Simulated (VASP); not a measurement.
Calculation: optB88-vdW, VASP's PBE PAW potentials (set 64) (plane waves; VASP).

VASP input:

File KPOINTS:
```
k-points along high-symmetry lines
15
Line-mode
Reciprocal
  0.000000   0.000000   0.000000 ! GAMMA
  0.500000  -0.500000   0.500000 ! H

  0.500000  -0.500000   0.500000 ! H
  0.000000   0.000000   0.500000 ! N

  0.000000   0.000000   0.500000 ! N
  0.000000   0.000000   0.000000 ! GAMMA

  0.000000   0.000000   0.000000 ! GAMMA
  0.250000   0.250000   0.250000 ! P

  0.250000   0.250000   0.250000 ! P
  0.500000  -0.500000   0.500000 ! H

  0.250000   0.250000   0.250000 ! P
  0.000000   0.000000   0.500000 ! N
```

**INCAR**
```
SYSTEM = Mo
PREC = Accurate
ENCUT = 520
EDIFF = 1E-7
NELM = 100
ALGO = Normal
LREAL = .FALSE.
LASPH = .TRUE.
ISMEAR = 0
SIGMA = 0.05
GGA = BO
PARAM1 = 0.1833333333
PARAM2 = 0.22
LUSE_VDW = .TRUE.
AGGAC = 0.0
LMAXMIX = 4
LWAVE = .FALSE.
LCHARG = .FALSE.
LORBIT = 11
ICHARG = 11
```

POSCAR:
```
Mo
1
   -1.5819948982     1.5819948982     1.5819948982
    1.5819948982    -1.5819948982     1.5819948982
    1.5819948982     1.5819948982    -1.5819948982
Mo
1
Direct
  0.0000000000   0.0000000000   0.0000000000
```

POTCAR, in this order: Mo_sv (PBE.64 set). Program: vasp_std. Read from the step before: CHGCAR.

Output

File OUTCAR:
```
 ion  position               nearest neighbor table
   1  0.000  0.000  0.000-
  LATTYP: Found a body centered cubic cell.
 ALAT       =     3.1639897964
 Subroutine PRICEL returns:
 Original cell was already a primitive cell.
 Subroutine GETGRP returns: Found 48 space group operations
The static configuration has the point symmetry O_h .
The dynamic configuration has the point symmetry O_h .
 Subroutine INISYM returns: Found 48 space group operations
   k-points           NKPTS =     90   k-points in BZ     NKDIM =     90   number of bands    NBANDS=     11
   number of dos      NEDOS =    301   number of ions     NIONS =      1
   total plane-waves  NPLWV =   8000
   dimension x,y,z NGX =    20 NGY =   20 NGZ =   20
   dimension x,y,z NGXF=    40 NGYF=   40 NGZF=   40
   ions per type =               1
   PREC   = accura    normal or accurate (medium, high low for compatibility)
   ISTART =      0    job   : 0-new  1-cont  2-samecut
   ICHARG =     11    charge: 1-file 2-atom 10-const
   ISPIN  =      1    spin polarized calculation?
   LNONCOLLINEAR =      F non collinear calculations
   LSORBIT =      F    spin-orbit coupling
   INIWAV =      1    electr: 0-lowe 1-rand  2-diag
   ENCUT  =  520.0 eV  38.22 Ry    6.18 a.u.   5.09  5.09  5.09*2*pi/ulx,y,z
   NELM   =    100;   NELMIN=  2; NELMDL= -5     # of ELM steps
...
```

File OSZICAR:
```
       N       E                     dE             d eps       ncg     rms          rms(c)
DAV:   1     0.953251179289E+02    0.95325E+02   -0.85036E+03  2004   0.131E+03
DAV:   2    -0.721370086980E+01   -0.10254E+03   -0.98563E+02  2145   0.344E+02
DAV:   3    -0.853075602912E+01   -0.13171E+01   -0.13022E+01  2198   0.387E+01
DAV:   4    -0.853461957772E+01   -0.38635E-02   -0.38631E-02  2177   0.246E+00
DAV:   5    -0.853464294837E+01   -0.23371E-04   -0.23370E-04  2272   0.186E-01
DAV:   6    -0.853464325209E+01   -0.30371E-06   -0.30346E-06  2235   0.191E-02
DAV:   7    -0.853464325835E+01   -0.62623E-08   -0.52842E-08  2015   0.203E-03
   1 F= -.85346433E+01 E0= -.85342466E+01  d E =-.793325E-03
```

**OUTCAR**
```
 val. band max:       12.6802407036   @ k =   0.0000   0.0000   0.3929

 cond. band min:      12.7062410755   @ k =   0.0000   0.0000   0.2143



 k-point     1 :       0.0000    0.0000    0.0000
  band No.  band energies     occupation
      1     -48.9965      2.00000
      2     -22.3018      2.00000
      3     -22.3018      2.00000
      4     -22.3018      2.00000
      5       5.1967      2.00000
      6      10.9266      2.00000
      7      10.9266      2.00000
      8      10.9266      2.00000
      9      13.9224      0.00000
     10      13.9224      0.00000
     11      27.2366      0.00000

 k-point     2 :       0.0357   -0.0357    0.0357
  band No.  band energies     occupation
      1     -48.9904      2.00000
      2     -22.3267      2.00000
      3     -22.3130      2.00000
      4     -22.3130      2.00000
      5       5.3091      2.00000
      6      10.9197      2.00000
      7      10.9197      2.00000
      8      10.9753      2.00000
      9      13.7762      0.00000
     10      13.9731      0.00000
     11      27.4113      0.00000

 k-point     3 :       0.0714   -0.0714    0.0714
  band No.  band energies     occupation
      1     -48.9724      2.00000
      2     -22.3979      2.00000
      3     -22.3459      2.00000
      4     -22.3459      2.00000
      5       5.6369      2.00000
      6      10.9080      2.00000
      7      10.9080      2.00000
      8      11.1208      2.00000
      9      13.3652      0.00000
     10      14.1203      0.00000
     11      27.7110      0.00000

 k-point     4 :       0.1071   -0.1071    0.1071
  band No.  band energies     occupation
      1     -48.9438      2.00000
      2     -22.5056      2.00000
      3     -22.3993      2.00000
      4     -22.3993      2.00000
      5       6.1511      2.00000
      6      10.9138      2.00000
      7      10.9139      2.00000
      8      11.3600      2.00000
      9      12.7566      0.05229
     10      14.3483      0.00000
...
```

The density is held fixed in this step, so its total energy and stress have no physical meaning.

The compound is Mo in the bcc structure. It was relaxed first. It is a metal: the "val. band max" and "cond. band min" in the log are only the sampled levels nearest the Fermi level, which was itself set from the k-points on this path, and the space between them is no band gap.
